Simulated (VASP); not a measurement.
# K2CdBr (Ama2) in VASP: a series of runs

The runs below take K2CdBr through single point, with r2SCAN.

Program: VASP 6.6.1. These are calculated values, not measurements. Logs are shortened: lines on timing, memory, paths and dates and some standing lists are left out, and cuts for length are marked.

### 1 Starting point

It takes space group Ama2 (No. 40, orthorhombic). The conventional cell has a = 6.516 Å, b = 8.680 Å, c = 11.054 Å, α = 90.00°, β = 90.00°, γ = 90.00°. K (site symmetry m) has 4 Br at 3.80 to 3.81 Å and 5 K at 3.84 to 4.21 Å and 4 Cd at 3.94 to 4.14 Å as nearest neighbours. K (site symmetry m) has 4 Br at 3.71 to 3.90 Å and 5 K at 3.84 to 4.11 Å and 4 Cd at 4.03 to 4.16 Å as nearest neighbours. Around Br (site symmetry m) lie 2 Cd at 2.87 Å. Around Cd (site symmetry 2) lie 2 Br at 2.87 Å and 2 Cd at 3.26 Å.

The cell was built by a generator and needn't be a form met in nature.

### 2 Single point, r2SCAN

Contents of POSCAR:

```
K2CdBr
1.0
   -6.5161970000      0.0000000000      0.0000000000
    0.0000000000     -4.3397590000      5.5268610000
    0.0000000000      4.3397590000      5.5268610000
K Br Cd
4 2 2
Direct
    0.7500000000      0.3213000000      0.0147000000
    0.2500000000      0.0147000000      0.3213000000
    0.7500000000      0.9547000000      0.6869000000
    0.2500000000      0.6869000000      0.9547000000
    0.7500000000      0.7719000000      0.2281000000
    0.2500000000      0.2281000000      0.7719000000
    0.0000000000      0.4907000000      0.4907000000
    0.5000000000      0.4907000000      0.4907000000
```

Contents of INCAR.step1:

```
  PREC = Accurate
  ENCUT = 520
  ISMEAR = -1
  SIGMA = 0.1
  LREAL = F
  LASPH = T
  NELM = 80
  NBANDS = 47
  GGA = PE
  ALGO = Normal
  EDIFF = 1E-4
  LWAVE = T
  LCHARG = F
```

Contents of INCAR.step2:

```
  PREC = Accurate
  ENCUT = 520
  EDIFF = 1E-7
  ISMEAR = -1
  SIGMA = 0.1
  LREAL = F
  LASPH = T
  NELM = 80
  ALGO = Normal
  ISIF = 2
  LWAVE = F
  LCHARG = F
  METAGGA = R2SCAN
  LMIXTAU = T
  NBANDS = 47
  ISTART = 1
```

Contents of KPOINTS:

```
Automatic mesh
0
Gamma
  3 3 3
```

Potentials or basis: VASP PAW PBE potentials, release 64 (K_sv, Br, Cd).

Run with:

```console
$ cat potpaw_PBE.64/K_sv/POTCAR potpaw_PBE.64/Br/POTCAR potpaw_PBE.64/Cd/POTCAR > POTCAR
$ cp INCAR.step1 INCAR
$ mpirun -np 1 vasp_std > vasp.out
$ cp INCAR.step2 INCAR
$ mpirun -np 1 vasp_std > vasp.out
```

OUTCAR:

```text
PREC = Accurate
   ENCUT = 520
   EDIFF = 1E-7
   ISMEAR = -1
   LREAL = F
   LASPH = T
   NELM = 80
   ISIF = 2
   METAGGA = R2SCAN
   ISTART = 1

 ion  position               nearest neighbor table
   1  0.750  0.321  0.015-
   2  0.250  0.015  0.321-
   3  0.750  0.955  0.687-
   4  0.250  0.687  0.955-
   5  0.750  0.772  0.228-   7 2.87   8 2.87
   6  0.250  0.228  0.772-   7 2.87   8 2.87
   7  0.000  0.491  0.491-   5 2.87   6 2.87   8 3.26   8 3.26
   8  0.500  0.491  0.491-   5 2.87   6 2.87   7 3.26   7 3.26

  LATTYP: Found a base centered orthorhombic cell.
 ALAT       =     8.6795180000
 B/A-ratio  =     1.2735409962
 C/A-ratio  =     0.7507556295

  Lattice vectors:

 A1 = (   0.0000000000,  -4.3397590000,  -5.5268610000)
 A2 = (   0.0000000000,  -4.3397590000,   5.5268610000)
 A3 = (  -6.5161970000,   0.0000000000,   0.0000000000)

Analysis of symmetry for initial positions (statically):
=====================================================================
 Subroutine PRICEL returns:
 Original cell was already a primitive cell.

 Routine SETGRP: Setting up the symmetry group for a
 base centered orthorhombic supercell.

 Subroutine GETGRP returns: Found  4 space group operations
 (whereof  2 operations were pure point group operations)
 out of a pool of  8 trial point group operations.

The static configuration has the point symmetry C_2 .
 The point group associated with its full space group is C_2v.

Analysis of symmetry for dynamics (positions and initial velocities):
=====================================================================
 Subroutine PRICEL returns:
 Original cell was already a primitive cell.

 Routine SETGRP: Setting up the symmetry group for a
 base centered orthorhombic supercell.

 Subroutine GETGRP returns: Found  4 space group operations
 (whereof  2 operations were pure point group operations)
 out of a pool of  8 trial point group operations.

The dynamic configuration has the point symmetry C_2 .
 The point group associated with its full space group is C_2v.

 Subroutine INISYM returns: Found  4 space group operations
 (whereof  2 operations are pure point group operations),
 and found     1 'primitive' translations

[... 88 lines left out ...]
   NELM   =     80;   NELMIN=  2; NELMDL=  0     # of ELM steps
   EDIFF  = 0.1E-06   stopping-criterion for ELM
   LREAL  =      F    real-space projection
   EDIFFG = 0.1E-05   stopping-criterion for IOM
   NSW    =      0    number of steps for IOM
   IBRION =     -1    ionic relax: 0-MD 1-quasi-New 2-CG
   NFREE  =      0    steps in history (QN), initial steepest desc. (CG)
   ISIF   =      2    stress and relaxation
   ISYM   =      2    0-nonsym 1-usesym 2-fastsym
   POTIM  = 0.5000    time-step for ionic-motion
   TEBEG  =    0.0;   TEEND  =   0.0 temperature during run
   PSTRESS=    0.0 pullay stress
   NELECT =      74.0000    total number of electrons
   NUPDOWN=      -1.0000    fix difference up-down
   EMIN   =  10.00;   EMAX   =-10.00  energy-range for DOS
   EFERMI =   0.00;   METHOD = LEGACY
   ISMEAR =    -1;   SIGMA  =   0.10  broadening in eV -4-tet -1-fermi 0-gaus
   EFERMI_NEDOS =   21; number of points for ismear=-14 and -15
   IALGO  =     38    algorithm
   IMIX   =      4    mixing-type and parameters
     AMIX     =   0.40;   BMIX     =  1.00
     AMIX_MAG =   1.60;   BMIX_MAG =  1.00
  volume/ion in A,a.u.               =      39.07       263.68
  Fermi-wavevector in a.u.,A,eV,Ry     =   1.012735  1.913792 13.954582  1.025633
  Thomas-Fermi vector in A             =   2.145862
   LORBIT       =      0    0 simple, 1 ext, 2 COOP (PROOUT), +10 PAW based schemes
   METAGGA = R2SCAN    functional components
   LHFCALC =     F    Hartree Fock is set to
   AEXX    =    0.0000 exact exchange contribution
   IVDW    =     0    specifies the selected vdW correction
   LEPSILON=     F    determine dielectric tensor
   LRPA    =     F    only Hartree local field effects (RPA)
 non-spin polarized calculation
  energy-cutoff  :      520.00
  volume of cell :      312.59
 maximum number of plane-waves:      8440
   NGX = 25   NGY = 27   NGZ = 27

 number of electron      73.9999995 magnetization

 Free energy of the ion-electron system (eV)
  ---------------------------------------------------
  ext. energy  EPLUGINS =         0.00000000
  ---------------------------------------------------
  free energy    TOTEN  =       -95.35445296 eV

  energy without entropy =      -95.22765843  energy(sigma->0) =      -95.29105569

 E-fermi :   1.5493     XC(G=0):  -7.7838

 val. band max:        1.5029213743   @ k =   0.0000  -0.3333   0.3333
 cond. band min:       1.5583217272   @ k =   0.0000   0.3333   0.0000
 fundamental gap:      0.0554003529
 Fermi energy:         1.5492646776

 k-point     1 :       0.0000    0.0000    0.0000
  band No.  band energies     occupation
      1     -32.2879      2.00000
      2     -32.2769      2.00000
      3     -32.2034      2.00000
      4     -32.1989      2.00000
      5     -15.4607      2.00000
      6     -15.4273      2.00000
[... 389 lines left out ...]
     46       5.2869      0.00000
     47       5.3268      0.00000

------------------------ aborting loop because EDIFF is reached ----------------------------------------

  FORCE on cell =-STRESS in cart. coord.  units (eV):
  Direction    XX          YY          ZZ          XY          YZ          ZX
  --------------------------------------------------------------------------------------
  -------------------------------------------------------------------------------------
  Total        0.2530576      6.6741088     -4.2737682      0.0000000      0.0000000      0.0000000
  in kB        1.2970648     34.2086161    -21.9055010      0.0000000      0.0000000      0.0000000
  external PRESSURE =       4.5333933 kB  Pullay stress =       0.0000000 kB

 VOLUME and BASIS-vectors are now :
 -----------------------------------------------------------------------------
  energy-cutoff  :      520.00
  volume of cell :      312.59
      direct lattice vectors                 reciprocal lattice vectors
    -6.516197000  0.000000000  0.000000000    -0.153463746  0.000000000  0.000000000
     0.000000000 -4.339759000  5.526861000     0.000000000 -0.115213771  0.090467265
     0.000000000  4.339759000  5.526861000     0.000000000  0.115213771  0.090467265

 POSITION                                       TOTAL-FORCE (eV/Angst)
 -----------------------------------------------------------------------------------
     -4.88715     -1.33057      1.85703         0.000000      0.025911      0.073470
     -1.62905      1.33057      1.85703        -0.000000     -0.025911      0.073470
     -4.88715     -1.16219      9.07290         0.000000     -0.158897     -0.058929
     -1.62905      1.16219      9.07290         0.000000      0.158897     -0.058929
     -4.88715     -2.35996      5.52686        -0.000000     -2.436441      0.050997
     -1.62905      2.35996      5.52686         0.000000      2.436441      0.050997
      0.00000      0.00000      5.42406         0.000000      0.000000     -0.065539
     -3.25810      0.00000      5.42406         0.000000      0.000000     -0.065539
 -----------------------------------------------------------------------------------
    total drift:                               -0.000000     -0.000000      0.000062

  FREE ENERGIE OF THE ION-ELECTRON SYSTEM (eV)
  ---------------------------------------------------
  free  energy   TOTEN  =       -95.3544529577 eV

  energy  without entropy=      -95.2276584272  energy(sigma->0) =      -95.29105569
```

OSZICAR.step1:

```text
N       E                     dE             d eps       ncg     rms          rms(c)
DAV:   1     0.570706971772E+03    0.57071E+03   -0.33618E+04   752   0.138E+03
DAV:   2     0.332704588908E+02   -0.53744E+03   -0.52593E+03   872   0.378E+02
DAV:   3    -0.117688426146E+02   -0.45039E+02   -0.44783E+02  1016   0.945E+01
DAV:   4    -0.133925883510E+02   -0.16237E+01   -0.16116E+01  1072   0.159E+01
DAV:   5    -0.134806747958E+02   -0.88086E-01   -0.88068E-01  1113   0.253E+00    0.894E+00
DAV:   6    -0.129990940125E+02    0.48158E+00   -0.84381E-01   872   0.375E+00    0.564E+00
DAV:   7    -0.129452050913E+02    0.53889E-01   -0.71088E-01   889   0.249E+00    0.180E+00
DAV:   8    -0.129468722182E+02   -0.16671E-02   -0.16514E-01   937   0.160E+00    0.428E-01
DAV:   9    -0.129463894352E+02    0.48278E-03   -0.17984E-02   897   0.582E-01    0.173E-01
DAV:  10    -0.129470337968E+02   -0.64436E-03   -0.27306E-03   969   0.164E-01    0.110E-01
DAV:  11    -0.129472732234E+02   -0.23943E-03   -0.60261E-04   753   0.116E-01    0.274E-02
DAV:  12    -0.129472742555E+02   -0.10321E-05   -0.45929E-05   523   0.348E-02
   1 F= -.12947274E+02 E0= -.12880832E+02  d E =-.132885E+00
```

It took 8.5 min on 1 thread of AMD EPYC 7R13 (Zen 3), shared host; peak memory 0.43 GiB.

Results:

| Quantity | Value |
| --- | --- |
| Free energy | -95.3545 eV |
| Pressure | 0.5 GPa |
| Largest force | 2.437 eV/Å |
| Band gap on the k mesh | none (metal or under the smearing width) |

Forces in eV/Å, atoms in the order of the input:
```
K    0.000  0.026  0.073
K    0.000 -0.026  0.073
K    0.000 -0.159 -0.059
K    0.000  0.159 -0.059
Br   0.000 -2.436  0.051
Br   0.000  2.436  0.051
Cd   0.000  0.000 -0.066
Cd   0.000  0.000 -0.066
```

Stress tensor (GPa, compression positive):
```
 0.13  0.00  0.00
 0.00  3.42  0.00
 0.00  0.00 -2.19
```

Caveat: the PAW data sets were made with another functional, which shifts forces and pressure a little.

### 3 Single point, r2SCAN

POSCAR is that of step 2.

Contents of INCAR.step1:

```
SYSTEM = K2CdBr
ALGO = Normal
EDIFF = 1E-4
ENCUT = 520
GGA = PE
ISMEAR = -1
LASPH = .TRUE.
LCHARG = .FALSE.
LREAL = .FALSE.
LWAVE = .TRUE.
NBANDS = 47
NELM = 60
PREC = Accurate
SIGMA = 0.1
```

Contents of INCAR.step2:

```
SYSTEM = K2CdBr
ALGO = Normal
EDIFF = 1E-7
ENCUT = 520
ISIF = 2
ISMEAR = -1
ISTART = 1
LASPH = .TRUE.
LCHARG = .TRUE.
LELF = .TRUE.
LMIXTAU = .TRUE.
LREAL = .FALSE.
LVHAR = .TRUE.
LWAVE = .FALSE.
METAGGA = R2SCAN
NBANDS = 47
NELM = 60
PREC = Accurate
SIGMA = 0.1
```

Contents of KPOINTS:

```
k-points
0
G
  3 3 3
  0 0 0
```

Potentials or basis: VASP PAW PBE potentials, release 64 (K_sv, Br, Cd).

Run with:

```console
$ cat potpaw_PBE.64/K_sv/POTCAR potpaw_PBE.64/Br/POTCAR potpaw_PBE.64/Cd/POTCAR > POTCAR
$ cp INCAR.step1 INCAR
$ mpirun -np 1 vasp_std > vasp.out
$ cp INCAR.step2 INCAR
$ mpirun -np 1 vasp_std > vasp.out
```

Run time: 8.4 min. Hardware: 1 thread of AMD EPYC 7R13 (Zen 3), shared host; peak memory 0.43 GiB.

The run converged. Its results:

- Free energy: -95.3545 eV
- Pressure: 0.5 GPa
- Largest force: 2.437 eV/Å
- Band gap on the k mesh: none (metal or under the smearing width)

Forces in eV/Å, atoms in the order of the input:
```
K    0.000  0.026  0.073
K    0.000 -0.026  0.073
K    0.000 -0.159 -0.059
K    0.000  0.159 -0.059
Br   0.000 -2.436  0.051
Br   0.000  2.436  0.051
Cd   0.000  0.000 -0.066
Cd   0.000  0.000 -0.066
```

Stress tensor (GPa, compression positive):
```
 0.13  0.00  0.00
 0.00  3.42  0.00
 0.00  0.00 -2.19
```

Levels at points of the mesh, in eV from the Fermi level:
| k point | band 34 | band 35 | band 36 | band 37 | band 38 | band 39 | band 40 | band 41 |
| --- | --- | --- | --- | --- | --- | --- | --- | --- |
| (0.00, 0.00, 0.00) | -4.71 | -2.85 | -0.45 | -0.17 | -0.07 | 1.07 | 1.86 | 2.49 |

Caveat: the PAW data sets were made with another functional, which shifts forces and pressure a little.

### 4 Single point, r2SCAN

POSCAR is that of step 3.

Contents of INCAR.step1:

```
SYSTEM = K2CdBr
PREC = Accurate ; ENCUT = 520
ISMEAR = -1 ; SIGMA = 0.05
LREAL = .False. ; LASPH = .True.
NELM = 100 ; NBANDS = 47
GGA = PE ; ALGO = Normal
EDIFF = 1E-4 ; LWAVE = .True.
LCHARG = .False.
```

Contents of INCAR.step2:

```
SYSTEM = K2CdBr
PREC = Accurate ; ENCUT = 520
EDIFF = 1E-7 ; ISMEAR = -1
SIGMA = 0.05 ; LREAL = .False.
LASPH = .True. ; NELM = 100
ALGO = Normal ; ISIF = 2
LWAVE = .False. ; LCHARG = .False.
METAGGA = R2SCAN ; LMIXTAU = .True.
NBANDS = 47 ; ISTART = 1
```

Contents of KPOINTS:

```
regular mesh
0
Gamma
  3 3 3
  0 0 0
```

Run with:

```console
$ cat potpaw_PBE.64/K_sv/POTCAR potpaw_PBE.64/Br/POTCAR potpaw_PBE.64/Cd/POTCAR > POTCAR
$ cp INCAR.step1 INCAR
$ mpirun -np 1 vasp_std > vasp.out
$ cp INCAR.step2 INCAR
$ mpirun -np 1 vasp_std > vasp.out
```

It took 8 min on 1 thread of AMD EPYC 7R13 (Zen 3), shared host; peak memory 0.43 GiB.

The run converged. Its results:

```
Free energy            : -95.2990 eV
Pressure               : 0.4 GPa
Largest force          : 2.388 eV/Å
Band gap on the k mesh : none (metal or under the smearing width)
```

Forces on the atoms (eV/Å):
```
K    0.000  0.028  0.077
K    0.000 -0.028  0.077
K    0.000 -0.157 -0.062
K    0.000  0.157 -0.062
Br   0.000 -2.388  0.048
Br   0.000  2.388  0.048
Cd   0.000  0.000 -0.064
Cd   0.000  0.000 -0.064
```

Stress tensor (GPa, compression positive):
```
-0.19  0.00  0.00
 0.00  3.34  0.00
 0.00  0.00 -2.09
```

Levels at points of the mesh, in eV from the Fermi level:
| k point | band 35 | band 36 | band 37 | band 38 | band 39 | band 40 |
| --- | --- | --- | --- | --- | --- | --- |
| (0.00, 0.00, 0.00) | -2.80 | -0.41 | -0.12 | -0.02 | 1.13 | 1.92 |

Caveat: the PAW data sets were made with another functional, which shifts forces and pressure a little.
